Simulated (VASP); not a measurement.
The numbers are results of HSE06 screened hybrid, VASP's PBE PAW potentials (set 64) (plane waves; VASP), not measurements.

The input files of a VASP run:

File POSCAR:
```
Ga31As31
11.522210
  1.0000000366   0.0000000000   0.0000000000
  0.0000000000   1.0000000366   0.0000000000
  0.0000000000   0.0000000000   1.0000000366
Ga As
31 31
Direct
  0.5005511937   0.0006316460   0.0007947610
  0.7501562055   0.2498465959   0.9981142915
  0.7501285793   0.9978290465   0.2499728349
  0.0007957658   0.9992156775   0.9992905923
  0.2518238235   0.2511944712   0.0010092978
  0.4993707763   0.5006133285   0.9985877291
  0.7488718762   0.7482653499   0.0010591633
  0.2519294380   0.0010171456   0.2512418783
  0.5043114109   0.2538661101   0.2537929528
  0.7461907278   0.4956385823   0.2537824492
  0.4993458046   0.9986080208   0.5007804814
  0.7461678845   0.2537390932   0.4955746739
  0.7488670909   0.0010161943   0.7483195892
  0.9993216229   0.4994082680   0.0007287486
  0.2513149408   0.7487200086   0.9996968847
  0.0021967109   0.2499004300   0.2499848793
  0.2540190212   0.5055456400   0.2554300287
  0.4945236442   0.7459811432   0.2555502334
  0.9993071359   0.0006832484   0.4995346994
  0.2539652399   0.2553946275   0.5054849771
  0.7445164524   0.7458430798   0.5056206413
  0.2513927670   0.9995699101   0.7486493169
  0.4946231014   0.2554702613   0.7461198287
  0.7444944376   0.5055390933   0.7459705694
  0.9988034435   0.7480500525   0.2512968707
  0.0015357573   0.5006392048   0.5007967580
  0.2549563409   0.7451975845   0.4947623966
  0.9988210201   0.2512154505   0.7480532038
  0.2549055899   0.4948053347   0.7453628271
  0.5051175423   0.7449769369   0.7450885488
  0.0005376358   0.7486234339   0.7486620914
  0.6262209466   0.1263924697   0.1265127242
  0.8735546874   0.3736779778   0.1266187523
  0.8735929514   0.1264461224   0.3736648001
  0.1257199149   0.1250888420   0.1251143749
  0.3767067694   0.3780720733   0.1286397998
  0.6219777104   0.6232919885   0.1285846967
  0.8749328484   0.8742810643   0.1251502214
  0.3768330313   0.1287189578   0.3780907689
  0.8712008256   0.6231570536   0.3782263127
  0.6220047757   0.1285690356   0.6233060171
  0.8711636699   0.3781491283   0.6232153614
  0.8749228993   0.1250919877   0.8743350557
  0.1248075450   0.6251064794   0.1257465235
  0.3749509858   0.8750853576   0.1257882937
  0.1262971419   0.3755504778   0.3755185751
  0.3863174084   0.6135063457   0.3868767729
  0.6244398450   0.8736458048   0.3756112614
  0.1248607642   0.1256820476   0.6251436110
  0.3862797222   0.3867428180   0.6138524455
  0.6128262465   0.6132665255   0.6134486375
  0.8742641504   0.8750738170   0.6251764103
  0.3749103393   0.1256484073   0.8751452474
  0.6245266343   0.3754907484   0.8737101231
  0.8742956654   0.6250667084   0.8751064763
  0.1246547852   0.8752419882   0.3753573238
  0.1267027618   0.6250952075   0.6250505664
  0.3750151467   0.8734258154   0.6250532606
  0.1246344727   0.3753217528   0.8752364890
  0.3749443269   0.6250925164   0.8735812554
  0.6245311761   0.8752520410   0.8752626963
  0.1254828708   0.8745754702   0.8745759468
```

File KPOINTS:
```
Automatic mesh
0
Gamma
1 1 1
0 0 0
```

**INCAR**
```
SYSTEM = Ga31As31
PREC = Normal
ENCUT = 400
EDIFF = 1E-5
NELM = 50
ALGO = Normal
LREAL = Auto
LASPH = .TRUE.
ISMEAR = 0
SIGMA = 0.05
GGA = PE
LMAXMIX = 4
LWAVE = .FALSE.
LCHARG = .FALSE.
NELMIN = 4
ISYM = 0
HFSCREEN = 0.2
AEXX = 0.25
LHFCALC = .TRUE.
PRECFOCK = Fast
ISIF = 0
```

POTCAR, in this order: Ga As (PBE.64 set). Program: vasp_gam. Read from the step before: WAVECAR.

Output

OUTCAR:
```
 ion  position               nearest neighbor table
   1  0.501  0.001  0.001-  61 2.49  45 2.50  53 2.50  32 2.51
   2  0.750  0.250  0.998-  43 2.48  54 2.50  33 2.50  32 2.50
   3  0.750  0.998  0.250-  38 2.48  48 2.50  34 2.50  32 2.50
   4  0.001  0.999  0.999-  62 2.49  35 2.51  38 2.51  43 2.51
   5  0.252  0.251  0.001-  53 2.49  35 2.50  59 2.51  36 2.52
   6  0.499  0.501  0.999-  60 2.49  54 2.50  36 2.50  37 2.50
   7  0.749  0.748  0.001-  55 2.49  38 2.50  61 2.51  37 2.52
   8  0.252  0.001  0.251-  45 2.49  35 2.50  56 2.51  39 2.52
   9  0.504  0.254  0.254-  32 2.51  39 2.51  36 2.51
  10  0.746  0.496  0.254-  33 2.51  40 2.51  37 2.51
  11  0.499  0.999  0.501-  58 2.49  48 2.50  41 2.50  39 2.50
  12  0.746  0.254  0.496-  34 2.51  42 2.51  41 2.51
  13  0.749  0.001  0.748-  52 2.49  43 2.50  61 2.51  41 2.52
  14  0.999  0.499  0.001-  59 2.49  44 2.50  55 2.50  33 2.51
  15  0.251  0.749  1.000-  60 2.48  45 2.50  44 2.50  62 2.51
  16  0.002  0.250  0.250-  35 2.48  46 2.50  34 2.50  33 2.50
  17  0.254  0.506  0.255-  47 2.48  36 2.51  46 2.51  44 2.52
  18  0.495  0.746  0.256-  47 2.48  37 2.51  48 2.51  45 2.52
  19  0.999  0.001  0.500-  56 2.49  49 2.50  52 2.50  34 2.51
  20  0.254  0.255  0.505-  50 2.48  39 2.51  46 2.51  49 2.52
  21  0.745  0.746  0.506-  51 2.49  40 2.51  48 2.52  52 2.52
  22  0.251  1.000  0.749-  58 2.48  53 2.50  49 2.50  62 2.51
  23  0.495  0.255  0.746-  50 2.48  41 2.51  54 2.51  53 2.52
  24  0.744  0.506  0.746-  51 2.48  42 2.51  54 2.51  55 2.52
  25  0.999  0.748  0.251-  44 2.49  38 2.50  56 2.51  40 2.52
  26  0.002  0.501  0.501-  57 2.49  46 2.50  42 2.50  40 2.50
  27  0.255  0.745  0.495-  47 2.48  58 2.52  57 2.52  56 2.53
  28  0.999  0.251  0.748-  49 2.49  43 2.50  59 2.51  42 2.52
  29  0.255  0.495  0.745-  50 2.48  60 2.52  57 2.52  59 2.53
  30  0.505  0.745  0.745-  51 2.48  60 2.52  58 2.52  61 2.53
  31  0.001  0.749  0.749-  57 2.48  52 2.50  55 2.50  62 2.51
  32  0.626  0.126  0.127-   2 2.50   3 2.50   9 2.51   1 2.51
  33  0.874  0.374  0.127-   2 2.50  16 2.50  10 2.51  14 2.51
  34  0.874  0.126  0.374-  16 2.50   3 2.50  12 2.51  19 2.51
  35  0.126  0.125  0.125-  16 2.48   5 2.50   8 2.50   4 2.51
  36  0.377  0.378  0.129-   6 2.50   9 2.51  17 2.51   5 2.52
  37  0.622  0.623  0.129-   6 2.50  10 2.51  18 2.51   7 2.52
  38  0.875  0.874  0.125-   3 2.48   7 2.50  25 2.50   4 2.51
  39  0.377  0.129  0.378-  11 2.50   9 2.51  20 2.51   8 2.52
  40  0.871  0.623  0.378-  26 2.50  21 2.51  10 2.51  25 2.52
  41  0.622  0.129  0.623-  11 2.50  12 2.51  23 2.51  13 2.52
  42  0.871  0.378  0.623-  26 2.50  24 2.51  12 2.51  28 2.52
  43  0.875  0.125  0.874-   2 2.48  13 2.50  28 2.50   4 2.51
  44  0.125  0.625  0.126-  25 2.49  15 2.50  14 2.50  17 2.52
  45  0.375  0.875  0.126-   8 2.49  15 2.50   1 2.50  18 2.52
  46  0.126  0.376  0.376-  26 2.50  16 2.50  20 2.51  17 2.51
  47  0.386  0.614  0.387-  27 2.48  17 2.48  18 2.48
  48  0.624  0.874  0.376-  11 2.50   3 2.50  18 2.51  21 2.52
  49  0.125  0.126  0.625-  28 2.49  19 2.50  22 2.50  20 2.52
  50  0.386  0.387  0.614-  29 2.48  23 2.48  20 2.48
  51  0.613  0.613  0.613-  30 2.48  24 2.48  21 2.49
  52  0.874  0.875  0.625-  13 2.49  31 2.50  19 2.50  21 2.52
  53  0.375  0.126  0.875-   5 2.49  22 2.50   1 2.50  23 2.52
  54  0.625  0.375  0.874-   6 2.50   2 2.50  23 2.51  24 2.51
  55  0.874  0.625  0.875-   7 2.49  31 2.50  14 2.50  24 2.52
  56  0.125  0.875  0.375-  19 2.49  25 2.51   8 2.51  27 2.53
  57  0.127  0.625  0.625-  31 2.48  26 2.49  27 2.52  29 2.52
  58  0.375  0.873  0.625-  22 2.48  11 2.49  27 2.52  30 2.52
  59  0.125  0.375  0.875-  14 2.49   5 2.51  28 2.51  29 2.53
  60  0.375  0.625  0.874-  15 2.48   6 2.49  29 2.52  30 2.52
  61  0.625  0.875  0.875-   1 2.49  13 2.51   7 2.51  30 2.53
  62  0.125  0.875  0.875-   4 2.49  15 2.51  31 2.51  22 2.51
 Subroutine IBZKPT returns following result:
 Found      1 irreducible k-points:

 Following reciprocal coordinates:
            Coordinates               Weight
  0.000000  0.000000  0.000000      1.000000
 Subroutine IBZKPT_HF returns following result:
   k-points           NKPTS =      1   k-points in BZ     NKDIM =      1   number of bands    NBANDS=    156
   number of dos      NEDOS =    301   number of ions     NIONS =     62
   total plane-waves  NPLWV = 175616
   dimension x,y,z NGX =    56 NGY =   56 NGZ =   56
   dimension x,y,z NGXF=   112 NGYF=  112 NGZF=  112
...
```

**OSZICAR**
```
       N       E                     dE             d eps       ncg     rms          rms(c)
DAV:   1    -0.297850295066E+03   -0.29785E+03   -0.21410E+01   312   0.125E+01    0.133E+01
DAV:   2    -0.297986360000E+03   -0.13606E+00   -0.57780E-01   332   0.117E+00    0.878E+00
DAV:   3    -0.297932342192E+03    0.54018E-01   -0.36053E-02   348   0.337E-01    0.515E+00
DAV:   4    -0.297912975826E+03    0.19366E-01   -0.18261E-02   344   0.235E-01    0.292E+00
DAV:   5    -0.297908532450E+03    0.44434E-02   -0.10514E-02   360   0.188E-01    0.167E+00
DAV:   6    -0.297907213407E+03    0.13190E-02   -0.98116E-03   360   0.191E-01    0.964E-01
DAV:   7    -0.297905182874E+03    0.20305E-02   -0.89112E-03   356   0.175E-01    0.540E-01
DAV:   8    -0.297903645470E+03    0.15374E-02   -0.44151E-03   352   0.117E-01    0.308E-01
DAV:   9    -0.297903237069E+03    0.40840E-03   -0.11591E-03   364   0.555E-02    0.181E-01
DAV:  10    -0.297903377542E+03   -0.14047E-03   -0.73846E-04   332   0.406E-02    0.113E-01
DAV:  11    -0.297903617036E+03   -0.23949E-03   -0.11434E-03   332   0.475E-02    0.886E-02
DAV:  12    -0.297903777407E+03   -0.16037E-03   -0.13413E-03   348   0.484E-02    0.848E-02
DAV:  13    -0.297903834006E+03   -0.56599E-04   -0.13278E-03   356   0.446E-02    0.863E-02
DAV:  14    -0.297903828607E+03    0.53986E-05   -0.14201E-03   348   0.431E-02    0.879E-02
DAV:  15    -0.297903805028E+03    0.23579E-04   -0.14496E-03   340   0.432E-02    0.873E-02
DAV:  16    -0.297903781214E+03    0.23814E-04   -0.13866E-03   348   0.432E-02    0.869E-02
DAV:  17    -0.297903748162E+03    0.33052E-04   -0.12025E-03   340   0.427E-02    0.843E-02
DAV:  18    -0.297903692610E+03    0.55552E-04   -0.96696E-04   356   0.410E-02    0.784E-02
DAV:  19    -0.297903615709E+03    0.76901E-04   -0.65801E-04   356   0.365E-02    0.678E-02
DAV:  20    -0.297903534965E+03    0.80744E-04   -0.37234E-04   348   0.297E-02    0.545E-02
DAV:  21    -0.297903473052E+03    0.61913E-04   -0.15145E-04   348   0.211E-02    0.382E-02
DAV:  22    -0.297903445739E+03    0.27313E-04   -0.64130E-05   292   0.123E-02    0.246E-02
DAV:  23    -0.297903458796E+03   -0.13057E-04   -0.14110E-04   220   0.796E-03    0.206E-02
DAV:  24    -0.297903509116E+03   -0.50320E-04   -0.38003E-04   264   0.131E-02    0.334E-02
DAV:  25    -0.297903587814E+03   -0.78698E-04   -0.74970E-04   316   0.222E-02    0.510E-02
DAV:  26    -0.297903683013E+03   -0.95198E-04   -0.11926E-03   316   0.312E-02    0.682E-02
DAV:  27    -0.297903780018E+03   -0.97006E-04   -0.16344E-03   356   0.391E-02    0.833E-02
DAV:  28    -0.297903861388E+03   -0.81369E-04   -0.20053E-03   340   0.458E-02    0.953E-02
DAV:  29    -0.297903912593E+03   -0.51205E-04   -0.22633E-03   356   0.509E-02    0.104E-01
DAV:  30    -0.297903925777E+03   -0.13185E-04   -0.23404E-03   340   0.537E-02    0.108E-01
DAV:  31    -0.297903902984E+03    0.22794E-04   -0.23014E-03   348   0.547E-02    0.109E-01
DAV:  32    -0.297903855162E+03    0.47822E-04   -0.21265E-03   380   0.537E-02    0.108E-01
DAV:  33    -0.297903791499E+03    0.63663E-04   -0.18802E-03   364   0.514E-02    0.103E-01
DAV:  34    -0.297903721921E+03    0.69578E-04   -0.16505E-03   364   0.489E-02    0.980E-02
DAV:  35    -0.297903651604E+03    0.70317E-04   -0.13831E-03   364   0.455E-02    0.917E-02
DAV:  36    -0.297903581952E+03    0.69651E-04   -0.11542E-03   364   0.422E-02    0.850E-02
DAV:  37    -0.297903514145E+03    0.67808E-04   -0.92491E-04   356   0.386E-02    0.774E-02
DAV:  38    -0.297903449216E+03    0.64929E-04   -0.71367E-04   356   0.348E-02    0.694E-02
DAV:  39    -0.297903388888E+03    0.60328E-04   -0.51496E-04   356   0.305E-02    0.605E-02
DAV:  40    -0.297903335406E+03    0.53483E-04   -0.33790E-04   348   0.259E-02    0.508E-02
DAV:  41    -0.297903291334E+03    0.44071E-04   -0.19097E-04   348   0.208E-02    0.406E-02
DAV:  42    -0.297903259142E+03    0.32193E-04   -0.83162E-05   332   0.154E-02    0.296E-02
DAV:  43    -0.297903241340E+03    0.17801E-04   -0.30440E-05   252   0.101E-02    0.190E-02
DAV:  44    -0.297903241162E+03    0.17829E-06   -0.49396E-05   188   0.616E-03
   1 F= -.29790324E+03 E0= -.29788559E+03  d E =-.353077E-01
```

File OUTCAR:
```
------------------------ aborting loop because EDIFF is reached ----------------------------------------
  volume of cell :     1529.70
      direct lattice vectors                 reciprocal lattice vectors
    11.522210422  0.000000000  0.000000000     0.086788903  0.000000000  0.000000000
     0.000000000 11.522210422  0.000000000     0.000000000  0.086788903  0.000000000
     0.000000000  0.000000000 11.522210422     0.000000000  0.000000000  0.086788903
  FREE ENERGIE OF THE ION-ELECTRON SYSTEM (eV)
  ---------------------------------------------------
  free  energy   TOTEN  =      -297.9032411621 eV

  energy  without entropy=     -297.8679334502  energy(sigma->0) =     -297.88558731

  exchange ACFDT corr.  =         0.00000000  see jH, gK, PRB 81, 115126
```
(Selected blocks of OUTCAR.)

OUTCAR:
```
 val. band max:        1.7477960775   @ k =   0.0000   0.0000   0.0000

 cond. band min:       1.8162580400   @ k =   0.0000   0.0000   0.0000


 Fermi energy:         1.7820270599

 k-point     1 :       0.0000    0.0000    0.0000
  band No.  band energies     occupation
      1     -11.7887      2.00000
      2     -10.9582      2.00000
      3     -10.9460      2.00000
      4     -10.9300      2.00000
      5     -10.9073      2.00000
      6     -10.8856      2.00000
      7     -10.7963      2.00000
      8     -10.3152      2.00000
      9     -10.2980      2.00000
     10     -10.2974      2.00000
     11     -10.2907      2.00000
     12     -10.2862      2.00000
     13     -10.2848      2.00000
     14     -10.2729      2.00000
     15     -10.2613      2.00000
     16     -10.2434      2.00000
     17     -10.2425      2.00000
     18     -10.2289      2.00000
     19     -10.1967      2.00000
     20     -10.0556      2.00000
     21     -10.0302      2.00000
     22      -9.9231      2.00000
     23      -9.5222      2.00000
     24      -9.4988      2.00000
     25      -9.4816      2.00000
     26      -9.4463      2.00000
     27      -9.4312      2.00000
     28      -9.3983      2.00000
     29      -9.3816      2.00000
     30      -9.2172      2.00000
     31      -9.1175      2.00000
     32      -5.4348      2.00000
     33      -5.4083      2.00000
     34      -5.4074      2.00000
     35      -5.2928      2.00000
     36      -5.2126      2.00000
     37      -5.2054      2.00000
     38      -5.1974      2.00000
     39      -5.1893      2.00000
     40      -5.1876      2.00000
     41      -5.1724      2.00000
     42      -5.0586      2.00000
     43      -5.0538      2.00000
     44      -4.9392      2.00000
     45      -4.5346      2.00000
     46      -4.2377      2.00000
     47      -4.2311      2.00000
     48      -4.2145      2.00000
     49      -4.1875      2.00000
     50      -4.1796      2.00000
     51      -4.1767      2.00000
...
```

The supercell is sampled at Γ alone, which is coarse: total energies, pressure and levels can be off, energies of defects by several tenths of an eV.

The cell is a supercell with a defect, built from GaAs (zinc blende): vac_Ga-vac_As. The cell's shape comes from a PBE relaxation. The run is not spin-polarised, so no state with unpaired spins was tried.
